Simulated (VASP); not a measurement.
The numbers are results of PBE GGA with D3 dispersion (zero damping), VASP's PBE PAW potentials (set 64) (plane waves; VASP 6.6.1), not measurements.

Input for VASP

**KPOINTS**
```
Regular mesh
0
gamma
8 8 4
0 0 0
```

**POSCAR**
```
SnS2
11.8697390
  0.1550934457  -0.2686297517   0.0000000000
  0.1550934457   0.2686297517   0.0000000000
  0.0000000000   0.0000000000   0.4999999865
Sn S
1 2
direct
  0.0000000000   1.0000000000   1.0000000000
  0.3333330000   0.6666670000   0.2491956075
  0.6666670000   0.3333330000   0.7508043925
```

### INCAR
```
ALGO = Normal
EDIFF = 1E-7
ENCUT = 520
GGA = PE
ISIF = 2
ISMEAR = -5
IVDW = 11
LASPH = T
LCHARG = T
LEFG = T
LMAXMIX = 4
LORBIT = 11
LREAL = F
LWAVE = F
NEDOS = 601
NELM = 100
PREC = Accurate
SYSTEM = SnS2
```

POTCAR, in this order: Sn_d S (PBE.64 set). Program: vasp_std.

Output

OSZICAR:
```
       N       E                     dE             d eps       ncg     rms          rms(c)
DAV:   1     0.202760481069E+03    0.20276E+03   -0.12836E+04  1199   0.179E+03
DAV:   2     0.828854204113E+01   -0.19447E+03   -0.19159E+03  1296   0.406E+02
DAV:   3    -0.130206539963E+02   -0.21309E+02   -0.20984E+02  1572   0.125E+02
DAV:   4    -0.136631844576E+02   -0.64253E+00   -0.64180E+00  1425   0.229E+01
DAV:   5    -0.136834237742E+02   -0.20239E-01   -0.20237E-01  1916   0.404E+00    0.844E+00
DAV:   6    -0.132017176197E+02    0.48171E+00   -0.12154E+00  1739   0.124E+01    0.617E+00
DAV:   7    -0.131790605757E+02    0.22657E-01   -0.28640E-01  1581   0.370E+00    0.204E+00
DAV:   8    -0.131787490381E+02    0.31154E-03   -0.26389E-02  1560   0.173E+00    0.643E-01
DAV:   9    -0.131792150642E+02   -0.46603E-03   -0.25315E-03  1541   0.421E-01    0.145E-01
DAV:  10    -0.131792120913E+02    0.29729E-05   -0.31370E-04  1698   0.151E-01    0.763E-02
DAV:  11    -0.131792695655E+02   -0.57474E-04   -0.87849E-05  1428   0.616E-02    0.229E-02
DAV:  12    -0.131792694450E+02    0.12052E-06   -0.36181E-06  1714   0.146E-02    0.160E-02
DAV:  13    -0.131792715725E+02   -0.21275E-05   -0.44699E-06  1383   0.159E-02    0.441E-03
DAV:  14    -0.131792715633E+02    0.91959E-08   -0.12532E-07  1359   0.262E-03
   1 F= -.13751072E+02 E0= -.13751072E+02  d E =0.000000E+00
```

OUTCAR:
```
------------------------ aborting loop because EDIFF is reached ----------------------------------------
 Edisp (eV)   -0.57180
  FORCE on cell =-STRESS in cart. coord.  units (eV):
  Direction    XX          YY          ZZ          XY          YZ          ZX
  --------------------------------------------------------------------------------------
  Total       0.00804     0.00804     0.02992     0.00000     0.00000     0.00000
  in kB       0.18484     0.18484     0.68794     0.00000     0.00000     0.00000
  external pressure =        0.35 kB  Pullay stress =        0.00 kB
  volume of cell :       69.67
      direct lattice vectors                 reciprocal lattice vectors
     1.840918721 -3.188565040  0.000000000     0.271603518 -0.156810350  0.000000000
     1.840918721  3.188565040  0.000000000     0.271603518  0.156810350  0.000000000
     0.000000000  0.000000000  5.934869340     0.000000000  0.000000000  0.168495706
  FREE ENERGIE OF THE ION-ELECTRON SYSTEM (eV)
  ---------------------------------------------------
  free  energy   TOTEN  =       -13.7510719924 eV

  energy  without entropy=      -13.7510719924  energy(sigma->0) =      -13.75107199

 total charge

# of ion       s       p       d       tot
------------------------------------------
    1        1.022   1.021  10.134  12.177
    2        1.366   2.330   0.000   3.696
    3        1.366   2.330   0.000   3.696
--------------------------------------------------
tot          3.754   5.680  10.134  19.569

 Electric field gradients after diagonalization (V/A^2)
 (convention: |V_zz| > |V_xx| > |V_yy|)
----------------------------------------------------------------------
 ion       V_xx      V_yy      V_zz     asymmetry (V_yy - V_xx)/ V_zz
----------------------------------------------------------------------
   1      -5.389    -5.384    10.773       0.000
   2      22.531    22.530   -45.061       0.000
   3      22.531    22.530   -45.061       0.000
```
(Selected blocks of OUTCAR.)

The compound is SnS2 in the 1T layered structure. It was relaxed first.
